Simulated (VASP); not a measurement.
Data:

```xyz
2
Lattice="0.0000 2.0581 2.0581 2.0581 0.0000 2.0581 2.0581 2.0581 0.0000" Properties=species:S:1:pos:R:3 pbc="T T T"
V      0.0000     0.0000     0.0000
N      2.0581     2.0581     2.0581
```

Calculation: PBEsol GGA, VASP's PBE PAW potentials (set 64) (plane waves; VASP 6.6.1). Settings: 520 eV cut-off, 15×15×15 Γ-centred mesh, first-order Methfessel-Paxton smearing of 0.10 eV, potentials V_sv N.

Question: Give the stress tensor in GPa (positive for a compressed cell).

Answer: 
```
-9.53   0.00   0.00
 0.00  -9.53   0.00
 0.00   0.00  -9.53
```
The pressure is its mean diagonal, -9.53 GPa.

The compound is VN in the rock salt structure, which distorts at low temperature. This cell is one point of a volume scan, at 1.03 of the reference volume. The run is not spin-polarised, so no magnetic state was tried. VASP warned that the highest band is occupied, so more bands are needed.
